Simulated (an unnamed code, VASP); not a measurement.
# Cross-check of Si2As4W (WSi2As4 bilayer, AB) between VASP and the unnamed code

One calculation is typed for both programs; each brings its own data sets. How far apart do they land? The cell is taken from a series of runs on this material, whose earlier steps may have relaxed, scaled, displaced or heated it; both programs get it as it stands.

Calculated with the unnamed code; plane waves, with VASP 6.6.1 beside it; PBE with D3(BJ).

### 1. The structure

The cell holds 14 atoms: 8 As, 4 Si and 2 W. Cell: a = 3.563 Å, b = 3.563 Å, c = 40.956 Å, α = 90.0°, β = 90.0°, γ = 120.0°. Vacuum lies along c.

Coordinates:

```xyz
14
Lattice="3.5629 0.0000 0.0000 -1.7814 3.0855 0.0000 0.0000 0.0000 40.9561" Properties=species:S:1:pos:R:3
As    0.0000    0.0000    9.0000
As    0.0000    2.0570   12.4711
As    0.0000    2.0570   15.4771
As    0.0000    0.0000   18.9454
As    0.0000    2.0570   22.0127
As    1.7814    1.0285   25.4796
As    1.7814    1.0285   28.4850
As    0.0000    2.0570   31.9561
Si    0.0000    2.0570   10.1278
Si    0.0000    2.0570   17.8176
Si    1.7814    1.0285   23.1385
Si    1.7814    1.0285   30.8283
W     0.0000    0.0000   13.9737
W     0.0000    2.0570   26.9823
```

### 2. VASP: single point, PBE with D3(BJ)

With cell and atoms fixed, the geometry can't cause a difference; cores, projectors, grids and the points listed under the comparison can.

Lines of VASP's logs that name or quote its potential files are left out.

INCAR reads:

```
SYSTEM = Si2As4W
PREC = Accurate
ENCUT = 520
EDIFF = 1E-06
NELM = 120
ISMEAR = -1
SIGMA = 0.05
LREAL = .FALSE.
ALGO = Normal
GGA = PE
IVDW = 12
NBANDS = 48
LASPH = .TRUE.
LORBIT = 11
LWAVE = .FALSE.
LCHARG = .FALSE.
ISIF = 2
LDIPOL = .TRUE.
IDIPOL = 3
DIPOL = 0.5 0.5 0.5
LVHAR = .TRUE.
GGA_COMPAT = .FALSE.
EFERMI = MIDGAP
NELMDL = -8
KPAR = 4
```

POSCAR reads:

```
Si2As4W
1.0
    3.5628687929      0.0000000000      0.0000000000
   -1.7814343964      3.0855348850      0.0000000000
    0.0000000000      0.0000000000     40.9561138192
As Si W
8 4 2
Direct
    0.0000000000      0.0000000000      0.2197474116
    0.3333333333      0.6666666667      0.3044979878
    0.3333333333      0.6666666667      0.3778949642
    0.0000000000      0.0000000000      0.4625788641
    0.3333333333      0.6666666667      0.5374698517
    0.6666666667      0.3333333333      0.6221206396
    0.6666666667      0.3333333333      0.6955015860
    0.3333333333      0.6666666667      0.7802525884
    0.3333333333      0.6666666667      0.2472853569
    0.3333333333      0.6666666667      0.4350419770
    0.6666666667      0.3333333333      0.5649579448
    0.6666666667      0.3333333333      0.7527142561
    0.0000000000      0.0000000000      0.3411877792
    0.3333333333      0.6666666667      0.6588106685
```

KPOINTS reads:

```
Automatic mesh
0
Gamma
18 18 1
0 0 0
```

PAW data sets: As, Si and W (PBE family, release 64).

Started as:

```
$ mpirun -np 4 vasp_std
```

Numbers of over 12 decimals in the logs are rounded to 6 here.

Log:

```text
[banner, memory and clock lines left out]
running    4 mpi-ranks, on    1 nodes
 distrk:  each k-point on    1 cores,    4 groups
 distr:  one band on    1 cores,    1 groups

 POSCAR found type information on POSCAR AsSiW
 POSCAR found :  3 types and      14 ions
 LDA part: xc-table for (Slater+PW92), standard interpolation
 POSCAR, INCAR and KPOINTS ok, starting setup
 FFT: planning ... GRIDC
 FFT: planning ... GRID_SOFT
 FFT: planning ... GRID
 WAVECAR not read
 entering main loop
       N       E                     dE             d eps       ncg     rms          rms(c)
DAV:   1     0.348221774843E+03    0.34822E+03   -0.25333E+04  3568   0.113E+03
DAV:   2    -0.494481532938E+02   -0.39767E+03   -0.37953E+03  4768   0.207E+02
DAV:   3    -0.864616029741E+02   -0.37013E+02   -0.36336E+02  4264   0.637E+01
DAV:   4    -0.880069631901E+02   -0.15454E+01   -0.15347E+01  5152   0.137E+01
DAV:   5    -0.880469727278E+02   -0.40010E-01   -0.39960E-01  4760   0.222E+00
DAV:   6    -0.880486139484E+02   -0.16412E-02   -0.16407E-02  5432   0.426E-01
DAV:   7    -0.880486552243E+02   -0.41276E-04   -0.41271E-04  4864   0.625E-02
DAV:   8    -0.880486566755E+02   -0.14512E-05   -0.14509E-05  4792   0.100E-02    0.287E+01
DAV:   9    -0.860559329532E+02    0.19927E+01   -0.83634E+00  5168   0.902E+00    0.105E+01
DAV:  10    -0.857168832033E+02    0.33905E+00   -0.39753E+00  5240   0.890E+00    0.760E+00
DAV:  11    -0.854372939388E+02    0.27959E+00   -0.91187E-01  4824   0.449E+00    0.484E-01
DAV:  12    -0.854465039194E+02   -0.92100E-02   -0.13193E-01  4200   0.138E+00    0.393E-01
DAV:  13    -0.854456921753E+02    0.81174E-03   -0.61626E-03  5216   0.310E-01    0.299E-01
DAV:  14    -0.854453849874E+02    0.30719E-03   -0.36700E-03  4352   0.215E-01    0.924E-02
[...]
DAV:  22    -0.854457417820E+02   -0.18982E-04   -0.14032E-06  3376   0.342E-03    0.147E-03
DAV:  23    -0.854457529147E+02   -0.11133E-04   -0.39901E-07  3040   0.234E-03    0.598E-04
DAV:  24    -0.854457574490E+02   -0.45343E-05   -0.13573E-07  2864   0.113E-03    0.545E-04
DAV:  25    -0.854457611573E+02   -0.37084E-05   -0.11989E-07  2912   0.696E-04    0.399E-04
DAV:  26    -0.854457624011E+02   -0.12438E-05   -0.82046E-08  2848   0.529E-04    0.246E-04
DAV:  27    -0.854457636567E+02   -0.12556E-05   -0.20506E-08  2600   0.305E-04    0.130E-04
DAV:  28    -0.854457653051E+02   -0.16484E-05   -0.21239E-08  2584   0.323E-04    0.132E-04
DAV:  29    -0.854457662428E+02   -0.93774E-06   -0.17037E-08  2440   0.270E-04
   1 F= -.90883473E+02 E0= -.90883445E+02  d E =-.565845E-04
```

OUTCAR, selected parts (step 2):

```text
ion  position               nearest neighbor table
   1  0.000  0.000  0.220-   9 2.35   9 2.35   9 2.35
   2  0.333  0.667  0.304-   9 2.34  13 2.55  13 2.55  13 2.55
   3  0.333  0.667  0.378-  10 2.34  13 2.55  13 2.55  13 2.55
   4  0.000  0.000  0.463-  10 2.35  10 2.35  10 2.35
   5  0.333  0.667  0.537-  11 2.34  11 2.34  11 2.34
   6  0.667  0.333  0.622-  11 2.34  14 2.55  14 2.55  14 2.55
   7  0.667  0.333  0.696-  12 2.34  14 2.55  14 2.55  14 2.55
   8  0.333  0.667  0.780-  12 2.35  12 2.35  12 2.35
   9  0.333  0.667  0.247-   2 2.34   1 2.35   1 2.35   1 2.35
  10  0.333  0.667  0.435-   3 2.34   4 2.35   4 2.35   4 2.35
  11  0.667  0.333  0.565-   6 2.34   5 2.34   5 2.34   5 2.34
  12  0.667  0.333  0.753-   7 2.34   8 2.35   8 2.35   8 2.35
  13  0.000  0.000  0.341-   2 2.55   2 2.55   2 2.55   3 2.55   3 2.55   3 2.55
  14  0.333  0.667  0.659-   6 2.55   6 2.55   6 2.55   7 2.55   7 2.55   7 2.55

  LATTYP: Found a hexagonal cell.
 ALAT       =     3.5628687929
 C/A-ratio  =    11.4952630029

 Subroutine GETGRP returns: Found  6 space group operations
 (whereof  6 operations were pure point group operations)

The static configuration has the point symmetry C_3v.

 Found     37 irreducible k-points:

   k-points           NKPTS =     37   k-points in BZ     NKDIM =     37   number of bands    NBANDS=     48

   dimension x,y,z NGX =    28 NGY =   28 NGZ =  320
   dimension x,y,z NGXF=    56 NGYF=   56 NGZF=  640

   ENCUT  =  520.0 eV  38.22 Ry    6.18 a.u.   6.62  6.62 76.15*2*pi/ulx,y,z

   NELECT =      68.0000    total number of electrons

 k-points in reciprocal lattice and weights: Automatic mesh
   0.00000000  0.00000000  0.00000000       0.003
   0.05555556 -0.00000000  0.00000000       0.019
   0.11111111 -0.00000000  0.00000000       0.019
   0.16666667 -0.00000000  0.00000000       0.019
   0.22222222  0.00000000  0.00000000       0.019
   0.27777778  0.00000000  0.00000000       0.019
   0.33333333  0.00000000  0.00000000       0.019
   0.38888889 -0.00000000  0.00000000       0.019
   0.44444444  0.00000000  0.00000000       0.019
[...]
0.33333333  0.27777778  0.00000000       0.037
   0.33333333  0.33333333  0.00000000       0.006

 dipolmoment           0.000000      0.000000      0.002227 electrons x Angstroem

 average (electrostatic) potential at core
       1 -52.7814       2 -52.7365       3 -52.7372       4 -52.8300       5 -52.7904
       6 -52.6970       7 -52.7013       8 -52.7447       9 -88.2631      10 -88.2823
      11 -88.2396      12 -88.2266      13 -43.9356      14 -43.8987

 E-fermi :   2.0235

 k-point     1 :       0.0000    0.0000    0.0000
  band No.  band energies     occupation
    ...
     30       1.0973      2.00000
     31       1.1359      2.00000
     32       1.1359      2.00000
     33       1.2447      2.00000
     34       1.6975      1.99706
     35       4.3445      0.00000
     36       4.3810      0.00000
     37       4.3867      0.00000
     38       4.3867      0.00000
     39       4.3926      0.00000
    ...

 k-point     2 :       0.0556   -0.0000    0.0000
  band No.  band energies     occupation
    ...
     30       0.9607      2.00000
     31       1.0079      2.00000
     32       1.0489      2.00000
     33       1.2909      2.00000
     34       1.6662      1.99843
     35       4.2236      0.00000
     36       4.2589      0.00000
     37       4.3192      0.00000
     38       4.4076      0.00000
     39       4.4777      0.00000
    ...

 k-point     3 :       0.1111   -0.0000    0.0000
  band No.  band energies     occupation
    ...
     30       0.7795      2.00000
     31       0.8152      2.00000
     32       0.8264      2.00000
     33       1.2664      2.00000
     34       1.5430      1.99987
     35       3.8590      0.00000
     36       3.9093      0.00000
     37       3.9448      0.00000
     38       4.1468      0.00000
     39       4.6436      0.00000
    ...

 Edisp (eV)   -5.43771

  Total       0.02480     0.02480     0.24752     0.00000     0.00000     0.00000
  in kB       0.08824     0.08824     0.88080     0.00000     0.00000     0.00000
  external pressure =        0.35 kB  Pullay stress =        0.00 kB

  energy-cutoff  :      520.00
  volume of cell :      450.25
      direct lattice vectors                 reciprocal lattice vectors
     3.562868793  0.000000000  0.000000000     0.280672699  0.162046458  0.000000000
    -1.781434396  3.085534885  0.000000000     0.000000000  0.324092917  0.000000000
     0.000000000  0.000000000 40.956113819     0.000000000  0.000000000  0.024416379

 POSITION                                       TOTAL-FORCE (eV/Angst)
 -----------------------------------------------------------------------------------
      0.00000      0.00000      9.00000         0.000000     -0.000000     -0.056453
     -0.00000      2.05702     12.47105         0.000000     -0.000000      0.073042
     -0.00000      2.05702     15.47711        -0.000000     -0.000000     -0.072612
      0.00000      0.00000     18.94543         0.000000     -0.000000      0.057114
     -0.00000      2.05702     22.01268        -0.000000      0.000000     -0.056967
      1.78143      1.02851     25.47964        -0.000000     -0.000000      0.072443
      1.78143      1.02851     28.48504         0.000000     -0.000000     -0.073247
     -0.00000      2.05702     31.95611         0.000000      0.000000      0.056390
     -0.00000      2.05702     10.12785         0.000000     -0.000000      0.024258
     -0.00000      2.05702     17.81763         0.000000     -0.000000     -0.023452
      1.78143      1.02851     23.13848         0.000000     -0.000000      0.023366
      1.78143      1.02851     30.82825         0.000000     -0.000000     -0.024300
      0.00000      0.00000     13.97373         0.000000     -0.000000      0.000316
     -0.00000      2.05702     26.98232         0.000000     -0.000000      0.000102
 -----------------------------------------------------------------------------------
    total drift:                                0.000000     -0.000000      0.000325

  FREE ENERGIE OF THE ION-ELECTRON SYSTEM (eV)
  ---------------------------------------------------
  free  energy   TOTEN  =       -90.8834729043 eV

  energy  without entropy=      -90.8834163198  energy(sigma->0) =      -90.88344461

 vacuum level on the upper side and lower side of the slab         6.432         6.395

 total charge
# of ion       s       p       d       tot
------------------------------------------
    1        1.258   1.541   0.049   2.848
    2        1.199   1.597   0.070   2.866
    3        1.199   1.597   0.070   2.866
    4        1.261   1.539   0.051   2.850
    5        1.261   1.540   0.051   2.851
    6        1.200   1.597   0.070   2.867
    7        1.199   1.597   0.070   2.865
    8        1.258   1.541   0.049   2.848
    9        0.759   0.880   0.000   1.639
   10        0.760   0.880   0.000   1.640
   11        0.761   0.880   0.000   1.641
   12        0.759   0.880   0.000   1.639
   13        0.531   0.553   4.192   5.276
   14        0.531   0.553   4.193   5.276
--------------------------------------------------
tot         13.935  17.173   8.863  39.971

[... 3 further parts left out ...]
```

[end of part 1 of 2]

[Lines on the potential files, build, host, timing and source positions are cut from VASP's logs without a mark.]

[Logs are printed without paths, hosts, clocks, repeated set-up lines and the standing remarks that a program may print on its own settings, such as how far it seeks lower states.]

[Hosts, paths, dates, database ids (printed as entryN), source tags and the programs' standing remarks are cut or masked in the printed files.]

[VASP runs that did not converge can be left out without a line of their own.]
